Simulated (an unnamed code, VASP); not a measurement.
**Cu (dimer Cu chain): VASP beside the unnamed code**

Aim: how closely do two programs agree when they are given the same cell, functional and k mesh? The structure shown is the start of the unnamed-code relaxation below; VASP solves that cell, so the two are compared at the walk's first step.

Calculated with the unnamed code; plane waves, with VASP 6.6.1 beside it; PBE and LDA.

## 1. The starting structure

The cell holds 2 atoms: 2 Cu. Cell: a = 7.500 Å, b = 7.500 Å, c = 5.016 Å, α = 90.0°, β = 90.0°, γ = 90.0°. Vacuum lies along a and b. The structure's axis is c.

Structure file:

```cif
data_structure
_symmetry_space_group_name_H-M 'P 1'
_symmetry_Int_Tables_number 1
_cell_length_a 7.5000
_cell_length_b 7.5000
_cell_length_c 5.0160
_cell_angle_alpha 90.000
_cell_angle_beta 90.000
_cell_angle_gamma 90.000
_cell_volume 282.15
loop_
_atom_site_label
_atom_site_type_symbol
_atom_site_fract_x
_atom_site_fract_y
_atom_site_fract_z
_atom_site_occupancy
Cu1 Cu 0.50000 0.50000 0.00000 1
Cu2 Cu 0.50000 0.50000 0.45000 1
```

## 2. The unnamed code: relaxation, PBE

The unnamed code runs on its default PAW (the set named soft_2) files.

The two programs are compared at the cell with which this relaxation starts, whose forces are those of its first step.

File input.yaml:

```yaml
crystal:
  lattice:
    - [7.5, 0.0, 0.0]
    - [0.0, 7.5, 0.0]
    - [0.0, 0.0, 5.016]
  atoms:
    - { symbol: Cu, position: [0.5, 0.5, 0.0] }
    - { symbol: Cu, position: [0.5, 0.5, 0.45] }
kpoints:
  mp_grid: { grid: [1, 1, 16] }
scf:
  occupations: { method: fermi_dirac, width: 0.05 }
hamiltonian:
  xc: pbe
relax:
  cell: { fix: [a, b, alpha, beta, gamma] }
  max_steps: 60
```

The run is started by

```sh
dft run input.yaml --threads 4 --pin off --max-ram 8192MiB --backend cpu --events-out ev --progress --plain --runs-dir out
```

Numbers of over 12 decimals in the logs are rounded to 6 here.

What it wrote:

```text
Engine: dft, aarch64-unknown-linux-gnu
Pseudopotentials: kind: paw
Pseudopotential: Cu, paw, valence charge 19, recommended cutoff 420 eV (normal), Cu.paw
Functional definition: PBE
  parameter kappa = 0.804
  parameter beta = 0.066725
  exchange = pbe_x(kappa = kappa, mu = beta*pi^2/3)
  correlation = pbe_c(beta = beta)
Crystal: 2 atoms, lattice volume = 282.150 Å³
Basis set: ecut = 420 eV, 5545 PW (Γ), exchange–correlation on 108×108×72 points (8 copies of the dense FFT grid, shifted against one another)
Bands: 23, of which v1, the nominal top of the filled ones, is band 19 counted from 1 (18 counted from 0)
Symmetry: 16 space group operations
Space group: P4/mmm (ITA 123), of the structure as read, at distance tolerance 6.6e-5 Å
k-points: 9 of 16
Non-local potential: Cu, projectors of the file, l = 0: 3, l = 1: 2, l = 2: 3, l = 3: 1
PAW form: soft (Blöchl's): semilocal exchange-correlation on the pseudo side does not see the compensation charge
PAW one-centre angular grid: Cu, 590 points (default); XC on 64 Gauss nodes
Initial density: superposition of atomic densities (neutral atoms: chi_scale 0, normalization atom), corrected by the library's trained network
Initial wavefunctions: pseudopotential atomic-orbital guess
Functional: x = pbe(κ = 0.804, μ = 0.219515), c = pbe(β = 0.066725)
SCF iter   1: F=—  HF=-13246.121206 eV  |F-HF|=—  |Δ(HF+E_count)|=         —  Δρ=3.41e-3  dr2=2.41e-2  ethr=1.77e-3  ⟨swp⟩=6.4  Hψ=995  notcnv=0
preconditioner: auto → LDOS  [insulator: Δε(μ)=0.176 eV  Ē_g=4.523 eV  σ=0.050 eV  W_gap=0.57  n_scr=38 (ndim 8)  ℏωp=10.4 eV  f_vac=0.751  D(μ)=1.75/eV (n_scr^D=4)  ε∞_Penn≈6.3  β→1.0]
SCF iter   2: F=—  HF=-13246.129550 eV  |F-HF|=—  |Δ(HF+E_count)|=   8.34e-3  Δρ=5.21e-3  dr2=4.29e-2  ethr=6.35e-5  ⟨swp⟩=2.9  Hψ=423  notcnv=0
SCF iter   3: F=—  HF=-13246.127924 eV  |F-HF|=—  |Δ(HF+E_count)|=   1.63e-3  Δρ=3.15e-3  dr2=1.75e-2  ethr=6.35e-5  ⟨swp⟩=3.0  Hψ=400  notcnv=0
SCF iter   4: F=—  HF=-13246.125748 eV  |F-HF|=—  |Δ(HF+E_count)|=   2.18e-3  Δρ=1.43e-3  dr2=3.66e-3  ethr=4.61e-5  ⟨swp⟩=1.8  Hψ=214  notcnv=0
SCF iter   5: F=—  HF=-13246.125229 eV  |F-HF|=—  |Δ(HF+E_count)|=   5.19e-4  Δρ=2.78e-4  dr2=1.57e-4  ethr=9.63e-6  ⟨swp⟩=2.9  Hψ=322  notcnv=0
SCF iter   6: F=—  HF=-13246.125212 eV  |F-HF|=—  |Δ(HF+E_count)|=   1.74e-5  Δρ=1.67e-5  dr2=1.09e-6  ethr=4.13e-7  ⟨swp⟩=2.0  Hψ=324  notcnv=0
SCF iter   7: F=—  HF=-13246.125142 eV  |F-HF|=—  |Δ(HF+E_count)|=   6.95e-5  Δρ=6.21e-6  dr2=1.38e-7  ethr=2.88e-9  ⟨swp⟩=2.1  Hψ=273  notcnv=0
SCF iter   8: F=-13246.125143 eV  HF=-13246.125143 eV  |F-HF|=7.93e-9  |Δ(HF+E_count)|=   1.11e-7  Δρ=1.41e-6  dr2=1.15e-8  ethr=2.63e-10  ⟨swp⟩=4.0  Hψ=688  notcnv=0
SCF 1 converged in 8 iterations: F = -13246.125143 eV  dr2 = 1.15e-8
  greatest PAW one-centre occupation: 1.000 electrons in one spin orbital (limit 2), on the Cu atom at site 1 (counted from 0), in its partial waves of l = 0
relax step   1: F+E_penalty+E_count = -13246.12514254 eV  Δ(F+E_penalty+E_count) = +0.000e0 eV  max|allowed force component| = 7.802e-1 eV/Å  Δτ_max = 0.0000 Å  P = -0.435 GPa  Ω = 282.150 Å³  fix = [a, b, alpha, beta, gamma]  reactions: a -0.104, b -0.104 GPa  (8 SCF iters, dr2 threshold 1.00e-7 eV, accepted)
[...]
relax step   3: F+E_penalty+E_count = -13246.24444150 eV  Δ(F+E_penalty+E_count) = +4.803e-2 eV  max|allowed force component| = 1.801e0 eV/Å  Δτ_max = 0.1525 Å  P = +0.324 GPa  Ω = 256.966 Å³  energy of the carried Pulay correction = +1.655e-3 eV  fix = [a, b, alpha, beta, gamma]  (8 SCF iters, dr2 threshold 2.00e-7 eV, rejected (line search))
[...]
relax step   4: F+E_penalty+E_count = -13246.36358978 eV  Δ(F+E_penalty+E_count) = -7.112e-2 eV  max|allowed force component| = 3.758e-1 eV/Å  Δτ_max = 0.0377 Å  P = -0.250 GPa  Ω = 263.668 Å³  energy of the carried Pulay correction = +1.200e-3 eV  fix = [a, b, alpha, beta, gamma]  reactions: a -0.105, b -0.105 GPa  (10 SCF iters, accepted)
[...]
relax step   5: F+E_penalty+E_count = -13246.38270053 eV  Δ(F+E_penalty+E_count) = -1.911e-2 eV  max|allowed force component| = 9.548e-3 eV/Å  Δτ_max = 0.0269 Å  P = -0.079 GPa  Ω = 259.178 Å³  energy of the carried Pulay correction = +1.504e-3 eV  fix = [a, b, alpha, beta, gamma]  reactions: a -0.104, b -0.104 GPa  (7 SCF iters, dr2 threshold 2.00e-7 eV, accepted)
[...]
relax step   6: F+E_penalty+E_count = -13246.38046250 eV  Δ(F+E_penalty+E_count) = +2.238e-3 eV  max|allowed force component| = 9.519e-3 eV/Å  Δτ_max = 0.0000 Å  P = -0.079 GPa  Ω = 259.178 Å³  fix = [a, b, alpha, beta, gamma]  reactions: a -0.103, b -0.103 GPa  stress off target by 2.89e-2 GPa on what of the cell is left free  SCF on the basis re-selected at this cell (its energy is not comparable with the rows above)  (7 SCF iters)
basis re-selected at this cell: Δ(F+E_penalty+E_count) = +2.238e-3 eV, ΔP = +0.001 GPa vs the last step (what re-selecting the basis moved, of the pressure what is left beyond the Pulay correction that the steps carried, after the strain that the cell walked since its last selection, with what the two solves' SCF thresholds leave and, on support functions, any second-order correction that the steps lacked; it is no measure of the basis error at this ecutwfc). The dense FFT grid was sized anew with the basis: this SCF ran on 54×54×32 points, the steps before it on 54×54×36, so part of this shift can come from that change (see relax.cell in the input reference). [rest of the remark cut]
SCF converged after 7 iterations
Free energy (F): -13246.380462 eV
Harris-Foulkes:  -13246.380462 eV  (|F-HF|=1.26e-10)
Internal energy: -13246.353850 eV  (E = F + TS)
E sigma→0 (E₀):  -13246.367156 eV
Entropy (-TS):   -0.026612 eV (-13.306 meV/atom)
Fermi energy:    -3.263303 eV
--- Per-component energies (eV) ---
  E_band       = -1403.726032
  E_kinetic    = 600.156550
  E_local      = -18396.569996  (includes V_loc(G=0)·N_el)
  E_nonlocal   = 802.311547
  E_hartree    = 8376.903506
  E_xc         = -171.781356
  E_vxc        = -220.884566  (∫ρ·V_xc dr)
  E_paw        = -3346.680432  (= ΣΔE_a)
  E_vpaw       = -942.546983  (= ΣTr[D̂ρ^β])
  E_aug_tail   = 0.000544  (compensation charges beyond the density's cutoff)
  E_ewald      = -1110.694212
  E_smearing   = -0.026612  (= −TS)
  E_closure    = -0.000000  (closes the sum)
  Σ components = -13246.380462   (vs F -13246.380462, Δ=0.00e0)
--- Forces (eV/Å), atoms counted from 1 ---
  atom   1  Cu    -0.00000000     0.00000000    -0.00951891
  atom   2  Cu    -0.00000000     0.00000000     0.00951891
  max |Σ_I F_I| component: 1.01e-23 eV/Å
--- Stress (GPa, compression-positive) ---
       -0.103417      -0.000000      -0.000000
       -0.000000      -0.103417      -0.000000
       -0.000000      -0.000000      -0.028858
  P = ⅓ Tr σ = -0.0786 GPa (-0.786 kbar)
--- Relaxed structure (5 steps of the walk, 4 accepted, 1 SCFs on fresh bases) ---
  F+E_penalty+E_count = -13246.38046250 eV   max|allowed force component| = 9.519e-3 eV/Å   (the final SCF, on the basis selected at the relaxed cell)
  cell:  # Å, volume = 259.1778 Å³
    - [7.5, 0.0, 0.0]
    - [0.0, 7.5, 0.0]
    - [0.0, 0.0, 4.607605]
  atoms:
    - { symbol: Cu, position: [0.5, 0.5, -0.024887] }
    - { symbol: Cu, position: [0.5, 0.5, 0.474887] }
```

The job ended after 5.6 s (4 threads of Arm Neoverse V2, shared host).

Reading the cycles: dr2 is the Hartree energy of the density residual (eV), the measure of convergence; HF is the Harris–Foulkes estimate of the energy, which meets the free energy F at convergence.

## 3. VASP: single point, PBE, start cell, pair 1

The same cell, functional, mesh and smearing now go to VASP, with its own data sets.

Lines of VASP's logs that name or quote its potential files are left out.

File INCAR:

```
SYSTEM = Cu
PREC = Accurate
ENCUT = 520
EDIFF = 1E-06
NELM = 120
ISMEAR = -1
SIGMA = 0.05
LREAL = .FALSE.
ALGO = Normal
GGA = PE
NBANDS = 17
LASPH = .TRUE.
LORBIT = 11
LWAVE = .FALSE.
LCHARG = .FALSE.
ISIF = 2
GGA_COMPAT = .FALSE.
KPAR = 2
```

File POSCAR:

```
Cu
1.0
    7.5000000000      0.0000000000      0.0000000000
    0.0000000000      7.5000000000      0.0000000000
    0.0000000000      0.0000000000      5.0160000000
Cu
2
Direct
    0.5000000000      0.5000000000      0.0000000000
    0.5000000000      0.5000000000      0.4500000000
```

File KPOINTS:

```
Automatic mesh
0
Gamma
1 1 16
0 0 0
```

The projector-augmented-wave data sets are Cu (PBE family, release 64).

The run is started by

```sh
mpirun -np 2 vasp_std
```

What it wrote:

```text
[banner, memory and clock lines left out]
running    2 mpi-ranks, on    1 nodes
 distrk:  each k-point on    1 cores,    2 groups
 distr:  one band on    1 cores,    1 groups

 POSCAR found type information on POSCAR Cu
 POSCAR found :  1 types and       2 ions
 LDA part: xc-table for (Slater+PW92), standard interpolation
 POSCAR, INCAR and KPOINTS ok, starting setup
 FFT: planning ... GRIDC
 FFT: planning ... GRID_SOFT
 FFT: planning ... GRID
 WAVECAR not read
 entering main loop
       N       E                     dE             d eps       ncg     rms          rms(c)
DAV:   1     0.135112498834E+03    0.13511E+03   -0.69580E+03   306   0.984E+02
DAV:   2     0.477833271339E+00   -0.13463E+03   -0.11774E+03   306   0.229E+02
DAV:   3    -0.350177296129E+01   -0.39796E+01   -0.39243E+01   354   0.524E+01
DAV:   4    -0.358663278792E+01   -0.84860E-01   -0.84708E-01   352   0.993E+00
DAV:   5    -0.358931698072E+01   -0.26842E-02   -0.26836E-02   383   0.131E+00    0.515E+00
DAV:   6    -0.374978647118E+01   -0.16047E+00   -0.66188E+00   357   0.487E+01    0.421E+00
DAV:   7    -0.330950806803E+01    0.44028E+00   -0.17828E+00   356   0.250E+01    0.706E-01
DAV:   8    -0.331487299657E+01   -0.53649E-02   -0.20303E-01   461   0.712E+00    0.123E+00
DAV:   9    -0.330219738243E+01    0.12676E-01   -0.98366E-02   356   0.581E+00    0.292E-01
DAV:  10    -0.330121624635E+01    0.98114E-03   -0.25637E-03   397   0.550E-01    0.207E-01
DAV:  11    -0.330069201456E+01    0.52423E-03   -0.98128E-04   414   0.536E-01    0.662E-02
DAV:  12    -0.330064489943E+01    0.47115E-04   -0.31776E-04   372   0.237E-01    0.122E-02
DAV:  13    -0.330065541159E+01   -0.10512E-04   -0.78826E-06   313   0.180E-02    0.153E-02
DAV:  14    -0.330066559157E+01   -0.10180E-04   -0.13215E-05   353   0.639E-02    0.247E-03
DAV:  15    -0.330066955340E+01   -0.39618E-05   -0.82314E-07   286   0.621E-03    0.157E-03
DAV:  16    -0.330067013053E+01   -0.57713E-06   -0.20774E-07   243   0.606E-03
   1 F= -.33006701E+01 E0= -.32893945E+01  d E =-.225513E-01
```

Hardware: 2 MPI ranks of AMD EPYC 7B13 (Zen 3), shared host.

OUTCAR, selected parts (step 3):

```text
ion  position               nearest neighbor table
   1  0.500  0.500  0.000-   2 2.26   2 2.76
   2  0.500  0.500  0.450-   1 2.26   1 2.76

  LATTYP: Found a simple tetragonal cell.
 ALAT       =     7.5000000000
 C/A-ratio  =     0.6688000000

 Subroutine GETGRP returns: Found 16 space group operations
 (whereof  8 operations were pure point group operations)

The static configuration has the point symmetry C_4v.
 The point group associated with its full space group is D_4h.

 Found      9 irreducible k-points:

   k-points           NKPTS =      9   k-points in BZ     NKDIM =      9   number of bands    NBANDS=     17

   dimension x,y,z NGX =    56 NGY =   56 NGZ =   40
   dimension x,y,z NGXF=   112 NGYF=  112 NGZF=   80

   ENCUT  =  520.0 eV  38.22 Ry    6.18 a.u.  13.95 13.95  9.33*2*pi/ulx,y,z

   NELECT =      22.0000    total number of electrons

 k-points in reciprocal lattice and weights: Automatic mesh
   0.00000000  0.00000000  0.00000000       0.062
   0.00000000  0.00000000  0.06250000       0.125
   0.00000000  0.00000000  0.12500000       0.125
   0.00000000  0.00000000  0.18750000       0.125
   0.00000000  0.00000000  0.25000000       0.125
   0.00000000  0.00000000  0.31250000       0.125
   0.00000000  0.00000000  0.37500000       0.125
   0.00000000  0.00000000  0.43750000       0.125
   0.00000000  0.00000000  0.50000000       0.062

 average (electrostatic) potential at core
       1 -73.3507       2 -73.3507

 E-fermi :  -4.0806

 k-point     1 :       0.0000    0.0000    0.0000
  band No.  band energies     occupation
    ...
      7      -4.5126      1.99965
      8      -4.5121      1.99964
      9      -4.2561      1.94194
     10      -4.2142      1.87078
     11      -4.2142      1.87078
     12      -0.8245      0.00000
     13      -0.8245      0.00000
     14      -0.3869      0.00000
     15       0.5486      0.00000
     16       1.2367      0.00000
    ...

 k-point     2 :       0.0000    0.0000    0.0625
  band No.  band energies     occupation
    ...
      7      -4.5146      1.99966
      8      -4.5141      1.99966
      9      -4.2650      1.95122
     10      -4.2283      1.90094
     11      -4.2283      1.90094
     12      -0.7928      0.00000
     13      -0.7928      0.00000
     14      -0.6989      0.00000
     15       0.5694      0.00000
     16       1.5916      0.00000
    ...

 k-point     3 :       0.0000    0.0000    0.1250
  band No.  band energies     occupation
    ...
      7      -4.5203      1.99970
      8      -4.5198      1.99969
      9      -4.2916      1.97102
     10      -4.2687      1.95464
     11      -4.2687      1.95464
     12      -1.2953      0.00000
     13      -0.6991      0.00000
     14      -0.6991      0.00000
     15       0.6355      0.00000
     16       1.9597      0.00000
    ...

  Total       -0.2028912     -0.2028912     -1.8636246      0.0000000      0.0000000      0.0000000
  in kB       -1.1521095     -1.1521095    -10.5825167      0.0000000      0.0000000      0.0000000
  external PRESSURE =      -4.2955786 kB  Pullay stress =       0.0000000 kB

  energy-cutoff  :      520.00
  volume of cell :      282.15
      direct lattice vectors                 reciprocal lattice vectors
     7.500000000  0.000000000  0.000000000     0.133333333  0.000000000  0.000000000
     0.000000000  7.500000000  0.000000000     0.000000000  0.133333333  0.000000000
     0.000000000  0.000000000  5.016000000     0.000000000  0.000000000  0.199362041

 POSITION                                       TOTAL-FORCE (eV/Angst)
 -----------------------------------------------------------------------------------
      3.75000      3.75000      0.00000         0.000000     -0.000000     -0.794975
      3.75000      3.75000      2.25720         0.000000      0.000000      0.794975
 -----------------------------------------------------------------------------------
    total drift:                                0.000000      0.000000     -0.000000

  FREE ENERGIE OF THE ION-ELECTRON SYSTEM (eV)
  ---------------------------------------------------
  free  energy   TOTEN  =        -3.3006701305 eV

  energy  without entropy=       -3.2781188109  energy(sigma->0) =       -3.28939447

 total charge
# of ion       s       p       d       tot
------------------------------------------
    1        0.439   0.064   9.328   9.830
    2        0.439   0.064   9.328   9.830
--------------------------------------------------
tot          0.877   0.127  18.656  19.660

[... 3 further parts left out ...]
```

## 4. Differences

Known differences besides the potentials themselves: the data sets hold 38 valence electrons in the unnamed code (on its default PAW (the set named soft_2) files) and 22 in VASP; the cutoff is 420 eV in the unnamed code and 520 eV in VASP. Total energies have different zeros and are not compared.

Forces (eV/Å; atoms numbered as in POSCAR):

| atom | unnamed code x, y, z | VASP x, y, z |
| --- | --- | --- |
| Cu1 | 0.000, 0.000, -0.780 | 0.000, 0.000, -0.795 |
| Cu2 | 0.000, 0.000, 0.780 | 0.000, 0.000, 0.795 |

The forces differ by 8.6 meV/Å r.m.s., which is 1.9 % of the r.m.s. force of 0.459 eV/Å (both taken over all components).

## 5. The unnamed code: relaxation, PBE

The two programs are compared at the cell with which this relaxation starts, whose forces are those of its first step.

The structure compared here is the start of the unnamed-code relaxation; VASP solves that cell, so the two are compared at the walk's first step.

input.yaml, the sections that differ from step 2:

```yaml
crystal:
  lattice:
    - [7.5, 0.0, 0.0]
    - [0.0, 7.5, 0.0]
    - [0.0, 0.0, 5.016]
  atoms:
    - { symbol: Cu, position: [0.5, 0.5, 0.0], spin: 0.5 }
    - { symbol: Cu, position: [0.5, 0.5, 0.45], spin: 0.5 }
magnetization:
  spin_polarized: true
# kpoints, scf, hamiltonian, relax: as in step 2
```

The run is started by

```sh
dft run input.yaml --threads 4 --pin off --max-ram 8192MiB --backend cpu --events-out ev --progress --plain --runs-dir out
```

What it wrote:

```text
[...]
Crystal: 2 atoms, lattice volume = 282.150 Å³
Basis set: ecut = 420 eV, 5545 PW (Γ), exchange–correlation on 108×108×72 points (8 copies of the dense FFT grid, shifted against one another)
Bands: 24, of which v1, the nominal top of the filled ones, is band 19 counted from 1 (18 counted from 0)
Symmetry: 16 space group operations
[...]
0.000000      -0.103417       0.000000
        0.000000       0.000000      -0.028913
  P = ⅓ Tr σ = -0.0786 GPa (-0.786 kbar)
--- Relaxed structure (5 steps of the walk, 4 accepted, 1 SCFs on fresh bases) ---
[...]
cell:  # Å, volume = 259.1782 Å³
    - [7.5, 0.0, 0.0]
    - [0.0, 7.5, 0.0]
    - [0.0, 0.0, 4.607612]
  atoms:
    - { symbol: Cu, position: [0.5, 0.5, -0.024887] }
    - { symbol: Cu, position: [0.5, 0.5, 0.474887] }
[key lines of the parts left out:]
SCF converged after 7 iterations
Magnetization: 0.0000 μB (19.0000 up, 19.0000 down)
Free energy (F): -13246.380462 eV
Fermi energy:    -3.263302 eV
```

Run time: 16 s. Hardware: 4 threads of Arm Neoverse V2, shared host.

## 6. VASP: single point, PBE, start cell, pair 2

The same cell, functional, mesh and smearing now go to VASP, with its own data sets.

INCAR, as its differences from that of step 3:

```diff
@@ -4,3 +4,3 @@
 EDIFF = 1E-06
-NELM = 120
+NELM = 200
 ISMEAR = -1
@@ -10,4 +10,7 @@
 GGA = PE
-NBANDS = 17
+NBANDS = 18
+ISPIN = 2
+MAGMOM = 0 0
 LASPH = .TRUE.
+LMAXMIX = 4
 LORBIT = 11
```

POSCAR is that of step 3.

KPOINTS is that of step 3.

The run is started by

```sh
mpirun -np 2 vasp_std
```

What it wrote:

```text
[... set-up lines as in an earlier step ...]
 entering main loop
       N       E                     dE             d eps       ncg     rms          rms(c)
DAV:   1     0.133741894711E+03    0.13374E+03   -0.68734E+03   648   0.921E+02
DAV:   2     0.283172516353E+00   -0.13346E+03   -0.11505E+03   648   0.217E+02
DAV:   3    -0.350981546354E+01   -0.37930E+01   -0.37072E+01   792   0.500E+01
DAV:   4    -0.358725087575E+01   -0.77435E-01   -0.77211E-01   732   0.884E+00
[...]
DAV:  15    -0.330066721217E+01   -0.62059E-05   -0.12291E-06   582   0.140E-02    0.288E-03
DAV:  16    -0.330066970212E+01   -0.24900E-05   -0.77320E-07   618   0.119E-02    0.591E-04
DAV:  17    -0.330067013939E+01   -0.43727E-06   -0.12942E-07   518   0.200E-03
   1 F= -.33006701E+01 E0= -.32893950E+01  d E =-.225503E-01  mag=    -0.0000
```

OUTCAR, selected parts (step 6):

```text
  Total       -0.2019441     -0.2019441     -1.8625219      0.0000000      0.0000000      0.0000000
  in kB       -1.1467314     -1.1467314    -10.5762551      0.0000000      0.0000000      0.0000000
  external PRESSURE =      -4.2899060 kB  Pullay stress =       0.0000000 kB

 POSITION                                       TOTAL-FORCE (eV/Angst)
 -----------------------------------------------------------------------------------
      3.75000      3.75000      0.00000         0.000000     -0.000000     -0.794890
      3.75000      3.75000      2.25720         0.000000      0.000000      0.794890
 -----------------------------------------------------------------------------------
    total drift:                                0.000000      0.000000     -0.000000

  FREE ENERGIE OF THE ION-ELECTRON SYSTEM (eV)
  ---------------------------------------------------
  free  energy   TOTEN  =        -3.3006701394 eV

  energy  without entropy=       -3.2781198602  energy(sigma->0) =       -3.28939500

 magnetization (x)
# of ion       s       p       d       tot
------------------------------------------
    1       -0.000  -0.000   0.000   0.000
    2       -0.000  -0.000   0.000   0.000
--------------------------------------------------
tot         -0.000  -0.000   0.000   0.000

[... 1 part as in an earlier step ...]

[... 2 further parts left out ...]
[key lines of the parts left out:]
E-fermi :  -4.0806
```

(Continued in part 2 of 2.)

[Lines on the potential files, build, host, timing and source positions are cut from VASP's logs without a mark.]

[Logs are printed without paths, hosts, clocks, repeated set-up lines and the standing remarks that a program may print on its own settings, such as how far it seeks lower states.]

[Hosts, paths, dates, database ids (printed as entryN), source tags and the programs' standing remarks are cut or masked in the printed files.]

[VASP runs that did not converge can be left out without a line of their own.]
